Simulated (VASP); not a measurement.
All values below come from PBEsol GGA, VASP's PBE PAW potentials (set 64) (plane waves; VASP).

The input files of a VASP run:

**POSCAR**
```
SiC
1
    1.5385284524    -2.6648092055     0.0000000000
    1.5385284524     2.6648092055     0.0000000000
    0.0000000000     0.0000000000     5.0519806083
Si C
2 2
Direct
  0.6666670000   0.3333330000   0.4996384767
  0.3333330000   0.6666670000   0.9996384767
  0.6666670000   0.3333330000   0.8753615233
  0.3333330000   0.6666670000   0.3753615233
```

File KPOINTS:
```
Automatic mesh
0
gamma
9 9 5
0 0 0
```

### INCAR
```
SYSTEM = SiC
PREC = Accurate
ENCUT = 520
EDIFF = 1E-7
NELM = 100
ALGO = Normal
LREAL = .FALSE.
LASPH = .TRUE.
ISMEAR = 0
SIGMA = 0.01
GGA = PS
LWAVE = .FALSE.
LCHARG = .FALSE.
LCALCPOL = .TRUE.
DIPOL = 0.123 0.137 0.151
ISIF = 2
```

POTCAR, in this order: Si C (PBE.64 set). Program: vasp_std.

What VASP printed:

File OUTCAR:
```
 ion  position               nearest neighbor table
   1  0.667  0.333  0.500-   4 1.88   4 1.88   4 1.88   3 1.90   2 3.09   2 3.09   2 3.09   2 3.09
                             2 3.09   2 3.09
   2  0.333  0.667  1.000-   3 1.88   3 1.88   3 1.88   4 1.90   1 3.09   1 3.09   1 3.09   1 3.09
                             1 3.09   1 3.09
   3  0.667  0.333  0.875-   2 1.88   2 1.88   2 1.88   1 1.90
   4  0.333  0.667  0.375-   1 1.88   1 1.88   1 1.88   2 1.90
  LATTYP: Found a hexagonal cell.
 ALAT       =     3.0770566944
 C/A-ratio  =     1.6418224004
 Subroutine PRICEL returns:
 Original cell was already a primitive cell.
 Subroutine GETGRP returns: Found 12 space group operations
The static configuration has the point symmetry C_3v.
 The point group associated with its full space group is C_6v.
The dynamic configuration has the point symmetry C_3v.
 Subroutine INISYM returns: Found 12 space group operations
 Subroutine IBZKPT returns following result:
 Found     36 irreducible k-points:

 Following reciprocal coordinates:
            Coordinates               Weight
  0.000000  0.000000  0.000000      1.000000
  0.111111  0.000000  0.000000      6.000000
  0.222222  0.000000  0.000000      6.000000
...
```

OSZICAR:
```
       N       E                     dE             d eps       ncg     rms          rms(c)
DAV:   1     0.343451611449E+02    0.34345E+02   -0.74221E+03   864   0.119E+03
DAV:   2    -0.323636743700E+02   -0.66709E+02   -0.60807E+02  1240   0.189E+02
DAV:   3    -0.353884321508E+02   -0.30248E+01   -0.30072E+01  1128   0.398E+01
DAV:   4    -0.354231935806E+02   -0.34761E-01   -0.34725E-01  1088   0.499E+00
DAV:   5    -0.354238122343E+02   -0.61865E-03   -0.61856E-03  1104   0.634E-01    0.124E+01
DAV:   6    -0.319767331783E+02    0.34471E+01   -0.98944E+00  1056   0.199E+01    0.563E+00
DAV:   7    -0.318511711081E+02    0.12556E+00   -0.87811E-01  1112   0.621E+00    0.239E+00
DAV:   8    -0.318237897731E+02    0.27381E-01   -0.50461E-02  1020   0.163E+00    0.508E-01
DAV:   9    -0.318216438576E+02    0.21459E-02   -0.58618E-03  1072   0.562E-01    0.128E-01
DAV:  10    -0.318217532546E+02   -0.10940E-03   -0.44145E-04  1020   0.157E-01    0.511E-02
DAV:  11    -0.318217525865E+02    0.66817E-06   -0.44914E-05  1068   0.547E-02    0.107E-02
DAV:  12    -0.318217529076E+02   -0.32119E-06   -0.21527E-06  1056   0.111E-02    0.244E-03
DAV:  13    -0.318217530746E+02   -0.16695E-06   -0.11838E-07   776   0.259E-03    0.130E-03
DAV:  14    -0.318217530866E+02   -0.12030E-07   -0.11449E-08   580   0.953E-04
   1 F= -.31821753E+02 E0= -.31821753E+02  d E =-.229674E-50
```

OUTCAR:
```
------------------------ aborting loop because EDIFF is reached ----------------------------------------
  FORCE on cell =-STRESS in cart. coord.  units (eV):
  Direction    XX          YY          ZZ          XY          YZ          ZX
  --------------------------------------------------------------------------------------
  Total        0.0204141      0.0204141     -0.0338842      0.0000000      0.0000000      0.0000000
  in kB        0.7895453      0.7895452     -1.3105222      0.0000000      0.0000000      0.0000000
  external PRESSURE =       0.0895227 kB  Pullay stress =       0.0000000 kB
  volume of cell :       41.43
      direct lattice vectors                 reciprocal lattice vectors
     1.538528452 -2.664809206  0.000000000     0.324985865 -0.187630694  0.000000000
     1.538528452  2.664809206  0.000000000     0.324985865  0.187630694  0.000000000
     0.000000000  0.000000000  5.051980608     0.000000000  0.000000000  0.197942169
 POSITION                                       TOTAL-FORCE (eV/Angst)
 -----------------------------------------------------------------------------------
      1.53853     -0.88827      2.52416         0.000000     -0.000000     -0.003350
      1.53853      0.88827      5.05015        -0.000000     -0.000000     -0.003350
      1.53853     -0.88827      4.42231        -0.000000      0.000000      0.003350
      1.53853      0.88827      1.89632         0.000000     -0.000000      0.003350
 -----------------------------------------------------------------------------------
    total drift:                               -0.000000      0.000495     -0.000073
  FREE ENERGIE OF THE ION-ELECTRON SYSTEM (eV)
  ---------------------------------------------------
  free  energy   TOTEN  =       -31.8217530866 eV

  energy  without entropy=      -31.8217530866  energy(sigma->0) =      -31.82175309

            Ionic dipole moment: p[ion]=(    -6.40028    -0.59692     2.95036 ) |e| Angst

 Total electronic dipole moment: p[elc]=(    -0.00000     0.00001    -0.12081 ) |e| Angst
```
(Selected blocks of OUTCAR.)

OUTCAR:
```
 val. band max:        8.1938307578   @ k =   0.0000   0.0000   0.0000

 cond. band min:      10.3052368661   @ k =   0.3333   0.3333   0.0000


 Fermi energy:         8.2968235709

 k-point     1 :       0.0000    0.0000    0.0000
  band No.  band energies     occupation
      1      -7.3861      2.00000
      2      -3.7904      2.00000
      3      -0.5647      2.00000
      4       6.8741      2.00000
      5       6.8742      2.00000
      6       8.0746      2.00000
      7       8.1938      2.00000
      8       8.1938      2.00000
      9      12.9271      0.00000
     10      14.3211      0.00000
     11      14.7809      0.00000
     12      14.7809      0.00000

 k-point     2 :       0.1111    0.0000    0.0000
  band No.  band energies     occupation
      1      -7.1714      2.00000
      2      -3.6074      2.00000
      3      -0.3664      2.00000
      4       5.7309      2.00000
      5       6.5162      2.00000
      6       7.4100      2.00000
      7       7.9268      2.00000
      8       8.0712      2.00000
      9      13.3750      0.00000
     10      14.3896      0.00000
     11      14.9303      0.00000
     12      15.2054      0.00000

 k-point     3 :       0.2222    0.0000    0.0000
  band No.  band energies     occupation
      1      -6.5378      2.00000
      2      -3.0900      2.00000
      3       0.1948      2.00000
      4       3.5768      2.00000
      5       5.7013      2.00000
      6       5.8249      2.00000
      7       7.3790      2.00000
      8       7.6974      2.00000
      9      12.4037      0.00000
     10      14.3179      0.00000
     11      15.2794      0.00000
     12      15.8693      0.00000

 k-point     4 :       0.3333    0.0000    0.0000
  band No.  band energies     occupation
      1      -5.5294      2.00000
      2      -2.4188      2.00000
      3       0.7256      2.00000
      4       1.9138      2.00000
      5       3.8145      2.00000
      6       5.2258      2.00000
...
```

The compound is SiC in the wurtzite structure, the rare 2H polytype. It was relaxed first.
